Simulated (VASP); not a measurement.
OSZICAR of a VASP run on ZnNi (space group Pm-3m):

**OSZICAR**
```
       N       E                     dE             d eps       ncg     rms          rms(c)
DAV:   1     0.844428887793E+02    0.84443E+02   -0.94648E+03  1792   0.188E+03
DAV:   2    -0.362323053309E+01   -0.88066E+02   -0.85833E+02  1687   0.280E+02
DAV:   3    -0.614285041794E+01   -0.25196E+01   -0.25110E+01  2044   0.615E+01
DAV:   4    -0.616207044860E+01   -0.19220E-01   -0.19219E-01  2163   0.442E+00
DAV:   5    -0.616233441055E+01   -0.26396E-03   -0.26396E-03  2045   0.433E-01    0.859E+00
DAV:   6    -0.637109552841E+01   -0.20876E+00   -0.79614E+00  1722   0.513E+01    0.787E+00
DAV:   7    -0.560552305053E+01    0.76557E+00   -0.36624E+00  1792   0.443E+01    0.354E+00
DAV:   8    -0.558576385905E+01    0.19759E-01   -0.13315E-01  2032   0.630E+00    0.132E+00
DAV:   9    -0.558066896579E+01    0.50949E-02   -0.10545E-02  2135   0.156E+00    0.132E-01
DAV:  10    -0.558063774120E+01    0.31225E-04   -0.54391E-04  2260   0.354E-01    0.532E-02
DAV:  11    -0.558063667898E+01    0.10622E-05   -0.38647E-05  2333   0.101E-01    0.833E-03
DAV:  12    -0.558063691670E+01   -0.23772E-06   -0.37703E-06  1685   0.308E-02
   1 F= -.55806369E+01 E0= -.55803094E+01  d E =-.982669E-03
```

**Question.** Which electronic solver shows in the log?

**Answer.** It is blocked Davidson (ALGO = Normal, or the opening steps of other solvers). The INCAR had ALGO = Normal.

**Question.** How was spin treated?

**Answer.** Without spin polarisation: there is no mag entry.

**Question.** Can the final energy be trusted as converged?

**Answer.** The calculation finished and met its thresholds. It stopped with EDIFF = 1E-6, NELM = 100 (PBE GGA + U (Dudarev), plane waves, VASP's PBE PAW potentials (set 64)).

The structure comes from a computed database's ZnNi entry (Pm-3m); how it stands against other phases isn't given here. The cell was not relaxed at this level. The run is one of a series of settings (LDAU = .TRUE., LDAUJ = 0 0, LDAUL = 2 2, LDAUTYPE = 2, LDAUU = 2.0 2.0 against the base run), some of them coarse on purpose. The run is not spin-polarised, so no magnetic state was tried.
